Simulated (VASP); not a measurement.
An input for Quantum ESPRESSO's pw.x (written as the equivalent of a VASP run, and not itself run):

```
&CONTROL
  calculation = 'scf'
  pseudo_dir = './pseudo'
  outdir = './out'
  tprnfor = .true.
  tstress = .true.
/
&SYSTEM
  ibrav = 0
  nat = 2
  ntyp = 2
  ecutwfc = 82.3
  occupations = 'smearing'
  smearing = 'gaussian'
  degauss = 0.003675
  input_dft = 'pbe'
/
&ELECTRONS
  conv_thr = 7.3e-09
  electron_maxstep = 100
/
ATOMIC_SPECIES
  Ca 40.078 Ca.upf
  Te 127.600 Te.upf
CELL_PARAMETERS angstrom
     0.0000000    3.1915050    3.1915050
     3.1995038   -0.0079988    3.1995038
     3.1995038    3.1995038   -0.0079988
ATOMIC_POSITIONS crystal
  Ca   0.0000000  0.0000000  0.0000000
  Te   0.5000000  0.5000000  0.5000000
K_POINTS automatic
  8 8 8 0 0 0
```

### Question
Write the VASP files for the same calculation (PBE).

### Answer
This is not unique; one that fits is 
File POSCAR:
```
CaTe
1
    0.0000000000     3.1915049931     3.1915049931
    3.1995037525    -0.0079987594     3.1995037525
    3.1995037525     3.1995037525    -0.0079987594
Ca Te
1 1
Direct
  0.0000000000   0.0000000000   0.0000000000
  0.5000000000   0.5000000000   0.5000000000
```

KPOINTS:
```
Regular mesh
0
G
 8 8 8
```

INCAR:
```
ALGO = Normal
EDIFF = 1E-7
ENCUT = 480
GGA = PE
ISIF = 2
ISMEAR = 0
LASPH = .TRUE.
LCHARG = .FALSE.
LMAXMIX = 4
LREAL = .FALSE.
LWAVE = .FALSE.
NELM = 100
PREC = Accurate
SIGMA = 0.05
SYSTEM = CaTe
```

POTCAR, in this order: Ca_sv Te (PBE.64 set). Program: vasp_std.

What does not carry over: the potentials are each code's own (VASP's PAW set, PseudoDojo norm-conserving files in pw.x), so ENCUT and ecutwfc are chosen apart and not converted; conv_thr bounds pw.x's estimated SCF error, while EDIFF bounds the energy change between steps.

The compound is CaTe in the rock salt structure. This cell was strained or had an atom moved on purpose.
